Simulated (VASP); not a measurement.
All values below come from RPBE GGA, VASP's PBE PAW potentials (set 64) (plane waves; VASP).

The input files of a VASP run:

**KPOINTS**
```
K-points
0
G
9 9 9
```

INCAR:
```
ALGO = Normal
EDIFF = 1E-6
EDIFFG = -0.01
ENCUT = 520
GGA = RP
IBRION = 2
ISIF = 3
ISMEAR = 1
LASPH = .TRUE.
LCHARG = .FALSE.
LMAXMIX = 4
LREAL = .FALSE.
LWAVE = .FALSE.
NELM = 100
NSW = 60
PREC = Accurate
SIGMA = 0.1
SYSTEM = InAs
```

File POSCAR:
```
InAs
1.0
  0.0000000000   3.1285464572   3.1285464572
  3.1285464572   0.0000000000   3.1285464572
  3.1285464572   3.1285464572   0.0000000000
In As
1 1
Cart
  0.0000000000   0.0000000000   0.0000000000
  1.5642732286   1.5642732286   1.5642732286
```

POTCAR, in this order: In_d As (PBE.64 set). Program: vasp_std.

The resulting files:

OSZICAR:
```
       N       E                     dE             d eps       ncg     rms          rms(c)
DAV:   1     0.113483216447E+03    0.11348E+03   -0.83656E+03   910   0.144E+03
DAV:   2     0.159382701554E+01   -0.11189E+03   -0.10828E+03   930   0.319E+02
DAV:   3    -0.701643129667E+01   -0.86103E+01   -0.85368E+01  1195   0.913E+01
DAV:   4    -0.725593445048E+01   -0.23950E+00   -0.23930E+00  1066   0.175E+01
DAV:   5    -0.726528641097E+01   -0.93520E-02   -0.93516E-02  1331   0.304E+00    0.384E+00
DAV:   6    -0.705446250803E+01    0.21082E+00   -0.41371E-01  1366   0.106E+01    0.220E+00
DAV:   7    -0.704618005584E+01    0.82825E-02   -0.12641E-01  1255   0.303E+00    0.732E-01
DAV:   8    -0.705175083302E+01   -0.55708E-02   -0.14079E-02  1000   0.159E+00    0.147E-01
DAV:   9    -0.705331318817E+01   -0.15624E-02   -0.19851E-03  1110   0.479E-01    0.944E-02
DAV:  10    -0.705366202534E+01   -0.34884E-03   -0.35775E-04  1010   0.203E-01    0.544E-02
DAV:  11    -0.705385031327E+01   -0.18829E-03   -0.59826E-04  1000   0.185E-01    0.332E-02
DAV:  12    -0.705384985104E+01    0.46223E-06   -0.12354E-05  1050   0.291E-02    0.152E-02
DAV:  13    -0.705385197532E+01   -0.21243E-05   -0.71367E-06  1040   0.207E-02    0.591E-03
DAV:  14    -0.705385273846E+01   -0.76314E-06   -0.68171E-07   804   0.618E-03
   1 F= -.70538527E+01 E0= -.70539669E+01  d E =-.705385E+01
```

OUTCAR:
```
------------------------ aborting loop because EDIFF is reached ----------------------------------------
  FORCE on cell =-STRESS in cart. coord.  units (eV):
  Direction    XX          YY          ZZ          XY          YZ          ZX
  --------------------------------------------------------------------------------------
  Total       -0.0014178     -0.0014178     -0.0014178      0.0000000     -0.0000000     -0.0000000
  in kB       -0.0370921     -0.0370921     -0.0370921      0.0000000     -0.0000000     -0.0000000
  external PRESSURE =      -0.0370921 kB  Pullay stress =       0.0000000 kB
  volume of cell :       61.24
      direct lattice vectors                 reciprocal lattice vectors
     0.000000000  3.128546457  3.128546457    -0.159818627  0.159818627  0.159818627
     3.128546457  0.000000000  3.128546457     0.159818627 -0.159818627  0.159818627
     3.128546457  3.128546457  0.000000000     0.159818627  0.159818627 -0.159818627
  FREE ENERGIE OF THE ION-ELECTRON SYSTEM (eV)
  ---------------------------------------------------
  free  energy   TOTEN  =        -7.0538527385 eV

  energy  without entropy=       -7.0541951652  energy(sigma->0) =       -7.05396688

 reached required accuracy - stopping structural energy minimisation
```
(Selected blocks of OUTCAR.)

### OUTCAR
```
 val. band max:        3.5162514636   @ k =   0.1111   0.0000   0.0000

 cond. band min:       3.6453107875   @ k =   0.0000   0.0000   0.0000


 Fermi energy:         3.6293592128

 k-point     1 :       0.0000    0.0000    0.0000
  band No.  band energies     occupation
      1     -10.6018      2.00000
      2     -10.6018      2.00000
      3     -10.6018      2.00000
      4     -10.5150      2.00000
      5     -10.5150      2.00000
      6      -7.5612      2.00000
      7       3.0568      2.00000
      8       3.6453      0.73378
      9       3.6453      0.73378
     10       3.6453      0.73378
     11       7.5427      0.00000
     12       7.5427      0.00000
     13       7.5427      0.00000

 k-point     2 :       0.1111    0.0000    0.0000
  band No.  band energies     occupation
      1     -10.6114      2.00000
      2     -10.5986      2.00000
      3     -10.5986      2.00000
      4     -10.5151      2.00000
      5     -10.5151      2.00000
      6      -7.4560      2.00000
      7       1.9128      2.00000
      8       3.5163      2.06785
      9       3.5163      2.06785
     10       4.4298     -0.00000
     11       7.6128      0.00000
     12       7.7411      0.00000
     13       7.7411      0.00000

 k-point     3 :       0.2222    0.0000    0.0000
  band No.  band energies     occupation
      1     -10.6351      2.00000
      2     -10.5911      2.00000
      3     -10.5911      2.00000
      4     -10.5144      2.00000
      5     -10.5144      2.00000
      6      -7.1631      2.00000
      7       0.4939      2.00000
      8       3.2366      2.00000
      9       3.2366      2.00000
     10       4.7350     -0.00000
     11       8.1165      0.00000
     12       8.1165      0.00000
     13       8.3111      0.00000

 k-point     4 :       0.3333    0.0000    0.0000
  band No.  band energies     occupation
      1     -10.6609      2.00000
      2     -10.5841      2.00000
      3     -10.5841      2.00000
...
```

Unless said otherwise, spin-orbit coupling is left out, though it shifts the bands of the heavy elements here.

The compound is InAs in the zinc blende structure. It was relaxed first, which changed the volume by +10 %. The start is the result of an earlier pass. The printed band edges don't mark a real gap: bands 8 to 10 meet at Γ and are partly filled there, so RPBE gives no gap at this volume. The s-like conduction band has dropped below them at Γ (band 7), an inverted order, whereas real InAs is a semiconductor.
